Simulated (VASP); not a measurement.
Wanted: the native input for a VASP 6.6.1 run.

| Item | Value |
| --- | --- |
| Task | single point |
| Functional | PBE |
| Potentials or basis | VASP PAW PBE potentials, release 64 (Ti_sv, S, N) |
| Cutoff | 520 eV |
| k mesh | 2 × 2 × 1 |
| Occupations | fermi-dirac, width 0.05 eV |
| Spin | no spin polarisation |
| Dipole correction | no |
| Further INCAR settings | ALGO = Fast; EDIFF = 1e-06; NBANDS = 62 |

The structure of Ti4S8N lies in POSCAR:

```
Ti4S8N
1.0
    6.8200000000      0.0000000000      0.0000000000
   -3.4100000000      5.9062930000      0.0000000000
    0.0000000000      0.0000000000     14.9000000000
Ti S N
4 8 1
Direct
   -0.0142168869     -0.0249733632      0.1548791946
    0.0206044546      0.5042587626      0.1641073826
    0.5052504661      0.0337267386      0.1953624161
    0.4852956232      0.4926440324      0.1376241611
    0.2435527317      0.0894808300      0.3304630872
    0.1459166382      0.3008655344      0.0457046980
    0.3725090452      0.6783611988      0.2495100671
    0.2329285100      0.8655344393      0.0749798658
    0.8593821715      0.1638083312      0.2653489933
    0.7245139341      0.3949516219      0.0671879195
    0.8514438721      0.6695739612      0.2557919463
    0.6529548201      0.8771999628      0.0818590604
    0.3427622521      0.2012429793      0.2298120805
```

The cell was built by a generator and needn't be a form met in nature.

The input as run:

INCAR

```
PREC = Accurate
ENCUT = 520
EDIFF = 1E-6
ISMEAR = -1
SIGMA = 0.05
LREAL = False
LASPH = True
NELM = 100
ALGO = Fast
ISIF = 2
LWAVE = False
LCHARG = False
GGA = PE
NBANDS = 62
```

KPOINTS

```
regular mesh
0
Gamma
  2 2 1
```

Potentials or basis: VASP PAW PBE potentials, release 64 (Ti_sv, S, N).

Run with:

```bash
$ cat potpaw_PBE.64/Ti_sv/POTCAR potpaw_PBE.64/S/POTCAR potpaw_PBE.64/N/POTCAR > POTCAR
$ mpirun -np 1 vasp_std > vasp.out
```

Results of the run:

```json
{
 "Largest force": "1.712 eV/Å",
 "Band gap on the k mesh": "none (metal or under the smearing width)"
}
```

Caveat: the k mesh is coarse (spacing up to 0.53 Å⁻¹), so the values aren't converged.

It took 7.1 min on 1 thread of Intel(R) Xeon(R) 6975P-C (Granite Rapids), on a shared host, peak memory 0.69 GiB.
